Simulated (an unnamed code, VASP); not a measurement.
**Cross-check of MnO2 (1T-MnO2 bilayer, AA) between VASP and the unnamed code**

One calculation is typed for both programs; each brings its own data sets. How far apart do they land? Of the first pair: The structure shown is the start of the unnamed-code relaxation below; VASP solves that cell, so the two are compared at the walk's first step.

Method: plane waves, with VASP 6.6.1 beside it; PBE with D4, in the unnamed code.

### Step 1. Set-up

The cell holds 6 atoms: 4 O and 2 Mn. Its edges and angles: a = 2.784 Å, b = 2.784 Å, c = 38.163 Å, α = 90.0°, β = 90.0°, γ = 120.0°. Vacuum lies along c. The height across the vacuum is the one that the program set for its solve, not the one typed.

### Step 2. The unnamed code: relaxation, PBE with D4

The unnamed code runs on its default PAW (the set named soft_2) files.

The two programs are compared at the cell with which this relaxation starts, whose forces are those of its first step.

Input file input.yaml:

```yaml
crystal:
  lattice:
    - [2.783753, 0.0, 0.0]
    - [-1.3918765, 2.4108008159, 0.0]
    - [0.0, 0.0, 25.181434174]
  atoms:
    - { symbol: O, position: [0.6666666667, 0.3333333333, 0.3574061723] }
    - { symbol: Mn, position: [0.0, 0.0, 0.3999120334], spin: 4.0 }
    - { symbol: O, position: [0.3333333333, 0.6666666667, 0.4424178945] }
    - { symbol: O, position: [0.6666666667, 0.3333333333, 0.5575821055] }
    - { symbol: Mn, position: [0.0, 0.0, 0.6000879666], spin: 4.0 }
    - { symbol: O, position: [0.3333333333, 0.6666666667, 0.6425938277] }
  periodic: [true, true, false]
magnetization:
  spin_polarized: true
kpoints:
  mp_grid: { grid: [12, 12, 1] }
hamiltonian:
  xc: pbe
  dispersion: d4
scf:
  occupations: { method: fermi_dirac, width: 0.05 }
  convergence: { dr2_threshold: 1.0e-09 }
relax:
  f_tol: 0.004
  max_steps: 90
  cell: {}
output:
  write_potential: true
  write_density: true
  volumetric_format: npy
```

On the command line:

```sh
$ dft run input.yaml --threads 4 --pin off --max-ram 6144MiB --backend cpu --events-out ev --progress --plain --runs-dir out
```

Numbers of over 12 decimals in the logs are rounded to 6 here.

Log:

```text
Warning: crystal.periodic: the lattice vector that does not repeat stood 0.000° off the slab's normal, 25.181 Å along it as the deck builds it. The run solves the slab on a vector along the normal, 38.163 Å long, with every atom where it was (on the deck's vector they left 18.00 Å outside them, and the widest stretch free of ions among them is 2.90 Å). A fractional position that the run reports is one of the run's ce [...]
Warning: relax.cell: scf.convergence.dr2_threshold = 1e-9 eV is looser than the 2.03250875672e-10 eV advised for a relaxation that steers and ends on the stress (1e-10 eV for each atom of the cell: 6, times the square of relax.cell.stress_2d_tol = 0.05 N/m over 17.2 Å (the atoms' height at the walk's start and 5 Å past either face), 2.910e-2 GPa, over a crystal's default 0.05). What an SCF threshold leaves in a stress goes as its square root, and in the free energy as the threshold itself, and one threshold admits the most on a small cell: [figures from the program's tests cut] Set scf.convergence.dr2_threshold to 2.03250875672e-10 eV or tighter. [rest of the remark cut]
crystal.periodic: the lattice vector that does not repeat stood 0.000° off the slab's normal, 25.181 Å along it as the deck builds it. The run solves the slab on a vector along the normal, 38.163 Å long, with every atom where it was (on the deck's vector they left 18.00 Å outside them, and the widest stretch free of ions among them is 2.90 Å). A fractional position that the run reports is one of the run's cell, which [...]
Engine: dft, aarch64-unknown-linux-gnu
Pseudopotentials: kind: paw
Pseudopotential: O, paw, valence charge 6, recommended cutoff 420 eV (normal), O.paw
Pseudopotential: Mn, paw, valence charge 15, recommended cutoff 420 eV (normal), Mn.paw
Functional definition: PBE
  parameter kappa = 0.804
  parameter beta = 0.066725
  exchange = pbe_x(kappa = kappa, mu = beta*pi^2/3)
  correlation = pbe_c(beta = beta)
Crystal: 6 atoms, lattice volume = 256.114 Å³
[...]
iter 6 met the thresholds in force, and the SCF goes on: an eigenvalue changes by 10.25 meV, over its tolerance of 0.05 meV (output.eigenvalues, Limitations)
SCF iter   6: F=-10068.290144 eV  HF=-10068.290144 eV  |F-HF|=1.07e-7  |Δ(HF+E_count)|=   2.05e-8  Δρ=9.56e-8 (↑8.63e-8 ↓9.56e-8)  dr2=8.18e-11  dr2_m=7.31e-13  M=6.000 μB ∫|m|=6.078 μB  β_m=0.64  ethr=1.00e-12  ⟨swp⟩=17.5  Hψ=11328  notcnv=0
iter 7 met the thresholds in force, and the SCF goes on: an eigenvalue changes by 0.25 meV, over its tolerance of 0.05 meV (output.eigenvalues, Limitations)
SCF iter   7: F=-10068.290144 eV  HF=-10068.290144 eV  |F-HF|=2.14e-9  |Δ(HF+E_count)|=   1.05e-7  Δρ=1.15e-8 (↑8.45e-9 ↓1.15e-8)  dr2=9.93e-13  dr2_m=5.00e-14  M=6.000 μB ∫|m|=6.078 μB  β_m=1.00  ethr=1.00e-12  ⟨swp⟩=11.5  Hψ=8733  notcnv=0
Mixer restart at iter 7: flushing history
SCF iter   8: F=-10068.290144 eV  HF=-10068.290144 eV  |F-HF|=4.37e-11  |Δ(HF+E_count)|=   2.04e-9  Δρ=2.57e-8 (↑2.52e-8 ↓2.57e-8)  dr2=8.78e-12  dr2_m=1.80e-14  M=6.000 μB ∫|m|=6.078 μB  ethr=1.00e-12  ⟨swp⟩=9.7  Hψ=8136  notcnv=0
SCF 10 converged in 8 iterations: F = -10068.290144 eV  dr2 = 8.78e-12
relax step  10: F+E_penalty+E_count = -10068.29014368 eV  Δ(F+E_penalty+E_count) = -1.091e-3 eV  max|allowed force component| = 1.955e-4 eV/Å  Δτ_max = 0.0000 Å  P = +0.013 N/m  Ω = 271.311 Å³  fix = [c, alpha, beta]  reactions: c +0.000 N/m  stress off target by 1.34e-2 N/m on what of the cell is left free  SCF on the basis re-selected at this cell (its energy is not comparable with the rows above)  (8 SCF iters)
basis re-selected at this cell: Δ(F+E_penalty+E_count) = -1.091e-3 eV, ΔP = +0.013 N/m vs the last step (what re-selecting the basis moved, of the pressure what is left beyond the Pulay correction that the steps carried, after the strain that the cell walked since its last selection, with what the two solves' SCF thresholds leave and, on support functions, any second-order correction that the steps lacked; it is no m [...]
WARN: The output density's exchange-correlation potential varies sharply where the density is thin. Do not read a vacuum level from v_tot or v_xc, or from such a field of the output density. On a cell that repeats whose density bears no net charge and no dipole along the vacuum's axis use v_es (v_loc + v_h of the components); under efield.dipole_correction with no amplitude use v_es + v_field, which holds any externa [...]
SCF converged after 8 iterations
an eigenvalue changed by more than its tolerance at an iteration that met the thresholds in force, so the SCF went on 2 times, its first undamped step at iteration 7: the last check found none over its tolerance
Magnetization: 6.0000 μB (30.0000 up, 24.0000 down)
Absolute magnetization: 6.0812 μB (∫|ρ↑−ρ↓|, with the PAW one-centre terms)
Spin contamination: 0.0693 ħ² per cell (⟨S²⟩ above its minimum at these occupations)
Per-site moments (μB) at R_I (Å): [(0.047558, 0.788445), (2.502683, 0.787855), (0.047701, 0.787855), (0.047701, 0.787855), (2.502683, 0.787855), (0.047558, 0.788445)]
Free energy (F): -10068.290144 eV
Harris-Foulkes:  -10068.290144 eV  (|F-HF|=4.37e-11)
Internal energy: -10068.290138 eV  (E = F + TS)
E sigma→0 (E₀):  -10068.290141 eV
Entropy (-TS):   -0.000005 eV (-0.001 meV/atom)
Fermi energy:    -7.078493 eV
--- Per-component energies (eV) ---
  E_band       = -1555.668182
  E_kinetic    = 1297.289683
  E_local      = -258319.518798  (includes V_loc(G=0)·N_el)
  E_nonlocal   = 667.390241
  E_hartree    = 128092.348558
  E_xc         = -520.926632
  E_vxc        = -665.529237  (∫ρ·V_xc dr)
  E_paw        = -3221.557696  (= ΣΔE_a)
  E_vpaw       = -720.007311  (= ΣTr[D̂ρ^β])
  E_aug_tail   = 0.009606  (compensation charges beyond the density's cutoff)
  E_ewald      = 121937.584578
  E_disp       = -0.909678  (pairwise vdW)
  E_smearing   = -0.000005  (= −TS)
  E_closure    = 0.000000  (closes the sum)
  Σ components = -10068.290144   (vs F -10068.290144, Δ=0.00e0)
--- Forces (eV/Å), atoms counted from 1 ---
  atom   1  O      0.00000000     0.00000000     0.00001618
  atom   2  Mn     0.00000000    -0.00000000     0.00019555
  atom   3  O     -0.00000000    -0.00000000     0.00001728
  atom   4  O      0.00000000     0.00000000    -0.00001728
  atom   5  Mn     0.00000000     0.00000000    -0.00019555
  atom   6  O     -0.00000000    -0.00000000    -0.00001618
  max |Σ_I F_I| component: 1.85e-17 eV/Å
--- 2D stress c σ (N/m, compression-positive) ---
        0.013380       0.000000      -0.000000
       -0.000000       0.013380      -0.000000
       -0.000000      -0.000000       0.000000
  P = ½ c Tr σ = 0.0134 N/m
--- Band table (eV; the first three rows and the last of 38) ---
  k-point 0 ↑: bands = ["-89.1023", "-89.1023", "-57.7565", "-57.7565", "-57.7470", "-57.7470", "-57.7470", "-57.7470", "-27.0177", "-26.9469", "-24.9370", "-24.8248", "-13.6273", "-13.3376", "-13.3376", "-13.3304", "-13.3304", "-13.2557", "-9.8905", "-9.8905", "-9.8872", "-9.8872", "-9.6496", "-8.9739", "-8.9301", "-8.9301", "-8.9041", "-8.9041", "-7.8173", "-7.6397", "-4.6336", "-4.6336", "-4.6037", "-4.6037", "-0.8032", "-0.6310", "0.1812", "0.3376"]
  k-point 1 ↑: bands = ["-89.1011", "-89.1011", "-57.7576", "-57.7576", "-57.7548", "-57.7547", "-57.7494", "-57.7494", "-26.9297", "-26.8599", "-24.9553", "-24.8485", "-13.5485", "-13.3846", "-13.3715", "-13.2643", "-13.2556", "-13.1478", "-10.2344", "-10.2182", "-10.1339", "-10.1229", "-9.4471", "-8.9938", "-8.9674", "-8.8098", "-8.7347", "-8.7136", "-7.7845", "-7.5894", "-4.8547", "-4.8418", "-4.6875", "-4.6547", "-0.5734", "-0.4374", "0.3880", "0.5173"]
  k-point 2 ↑: bands = ["-89.0978", "-89.0978", "-57.7865", "-57.7865", "-57.7559", "-57.7559", "-57.7500", "-57.7500", "-26.6818", "-26.6153", "-25.0064", "-24.9143", "-13.5698", "-13.4514", "-13.1763", "-13.0636", "-13.0511", "-12.8833", "-11.0148", "-10.9976", "-10.5397", "-10.5206", "-9.1480", "-9.0780", "-8.9147", "-8.5429", "-8.4856", "-8.4644", "-7.8067", "-7.6037", "-5.3831", "-5.3202", "-4.8027", "-4.7645", "0.0293", "0.1007", "0.9685", "1.0420"]
  k-point 18 ↓: bands = ["-85.8715", "-85.8715", "-54.7971", "-54.7971", "-54.7969", "-54.7969", "-54.4707", "-54.4706", "-25.1623", "-25.1623", "-25.1326", "-25.1326", "-12.7261", "-12.7261", "-12.6222", "-12.6222", "-12.1909", "-12.0663", "-10.3210", "-10.3210", "-10.3152", "-10.2219", "-10.2219", "-10.1523", "-6.2893", "-6.2510", "-5.4760", "-5.4760", "-5.4637", "-5.4637", "-4.0245", "-4.0245", "-3.9247", "-3.9247", "5.6216", "6.3272", "6.4581", "6.4581"]
  the weakly bound empty levels are not read free of the cell's end (no_gap_told)
--- Relaxed structure (8 steps of the walk, 8 accepted, 2 SCFs on fresh bases) ---
  F+E_penalty+E_count = -10068.29014368 eV   max|allowed force component| = 1.955e-4 eV/Å   (the final SCF, on the basis selected at the relaxed cell)
  cell:  # Å, volume = 271.3108 Å³
    - [2.865152, 0.0, 0]
    - [-1.432576, 2.481295, 0]
    - [0, 0, 38.162868]
  atoms:
    - { symbol: O, position: [0.666667, 0.333333, 0.245184] }
    - { symbol: Mn, position: [6.491701540006213e-18, 0, 0.270276] }
    - { symbol: O, position: [0.333333, 0.666667, 0.295294] }
    - { symbol: O, position: [0.666667, 0.333333, 0.364547] }
    - { symbol: Mn, position: [-6.49170154000621e-18, 0, 0.389565] }
    - { symbol: O, position: [0.333333, 0.666667, 0.414658] }
```

Run time: 82 s. Hardware: 4 threads of Arm Neoverse V2, shared host.

Reading the cycles: dr2 is the Hartree energy of the density residual (eV), the measure of convergence; HF is the Harris–Foulkes estimate of the energy, which meets the free energy F at convergence.

(Part 1 of 2 ends here.)

[Lines on the potential files, build, host, timing and source positions are cut from VASP's logs without a mark.]

[Logs are printed without paths, hosts, clocks, repeated set-up lines and the standing remarks that a program may print on its own settings, such as how far it seeks lower states.]

[Hosts, paths, dates, database ids (printed as entryN), source tags and the programs' standing remarks are cut or masked in the printed files.]

[VASP runs that did not converge can be left out without a line of their own.]
